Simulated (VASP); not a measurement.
Runs of VASP 6.6.1 on Ni5C2. The cell holds a slab with vacuum, 7 atoms: a = 2.492 Å, b = 2.492 Å, c = 24.936 Å, α = 90.00°, β = 90.00°, γ = 120.00°. The cell was built by a generator and needn't be a form met in nature.

| level | gap on the mesh (eV) | moment (μB) | largest force (eV/Å) |
| --- | --- | --- | --- |
| optB86b-vdW | none | (a) | (c) |
| vdW-DF2 | none | 3.14 | 0.35 |
| vdW-DF | none | 3.27 | 0.14 |
| optB88-vdW | none | (b) | 0.19 |
| rev-vdW-DF2 | none | 3.29 | 0.31 |

Alike in all rows: task single point; potentials or basis VASP PAW PBE potentials, release 64 (Ni, C); spin collinear, ferromagnetic start; cell as given; k mesh 12 × 12 × 1; cutoff (eV) 520; smearing fermi-dirac 0.05 eV.

Question: Fill in the values left out.

Answer: (a) 3.31; (b) 3.24; (c) 0.33.

Caveats: the PAW data sets were made with another functional, which shifts forces and pressure a little.

A gap of «none» marks a metal or a gap under the smearing width.

Timing: 5 timed runs behind this (inputs of 7 atoms) needed 21 to 33 min of wall time each (median 23 min), on one MPI rank of Intel Xeon Platinum 8259CL (Skylake/Cascade Lake). The hosts were shared, so the times are rough.
